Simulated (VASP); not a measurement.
OSZICAR of a VASP run on InN (relaxed from the wurtzite structure, space group P6_3mc):

**OSZICAR**
```
       N       E                     dE             d eps       ncg     rms          rms(c)
DAV:   1     0.346268980714E+03    0.34627E+03   -0.18387E+04  2816   0.229E+03
DAV:   2     0.175364253744E+02   -0.32873E+03   -0.31978E+03  3002   0.485E+02
DAV:   3    -0.257378066866E+02   -0.43274E+02   -0.42428E+02  3766   0.183E+02
DAV:   4    -0.272055727055E+02   -0.14678E+01   -0.14624E+01  3424   0.365E+01
DAV:   5    -0.272539854460E+02   -0.48413E-01   -0.48402E-01  3644   0.612E+00    0.138E+01
DAV:   6    -0.231285193630E+02    0.41255E+01   -0.18020E+01  4818   0.592E+01    0.103E+01
DAV:   7    -0.232161159105E+02   -0.87597E-01   -0.20187E+00  2900   0.116E+01    0.326E+00
DAV:   8    -0.231751462210E+02    0.40970E-01   -0.21743E-01  4486   0.493E+00    0.172E+00
DAV:   9    -0.231603773677E+02    0.14769E-01   -0.53278E-02  4706   0.366E+00    0.445E-01
DAV:  10    -0.231580182568E+02    0.23591E-02   -0.94483E-03  4502   0.143E+00    0.163E-01
DAV:  11    -0.231584590390E+02   -0.44078E-03   -0.48138E-03  4380   0.641E-01    0.170E-01
DAV:  12    -0.231582334341E+02    0.22560E-03   -0.92840E-04  4426   0.383E-01    0.258E-02
DAV:  13    -0.231582397561E+02   -0.63220E-05   -0.82962E-05  3216   0.643E-02    0.141E-02
DAV:  14    -0.231582391796E+02    0.57655E-06   -0.22723E-06  2854   0.172E-02
   1 F= -.23158239E+02 E0= -.23158314E+02  d E =-.231582E+02
```

### Question
Which electronic solver shows in the log?

### Answer
It is blocked Davidson (ALGO = Normal, or the opening steps of other solvers). The INCAR had ALGO = Normal.

### Question
Can the final energy be trusted as converged?

### Answer
Self-consistency was reached. It stopped with EDIFF = 1E-6, NELM = 100, NSW = 60 and EDIFFG = -0.01 after 1 ionic step (PBEsol GGA, plane waves, VASP's PBE PAW potentials (set 64)).

The structure was generated: InN was put into the wurtzite type (P6_3mc), which is its stable phase at ambient conditions. It was relaxed first. The start is the result of an earlier pass.
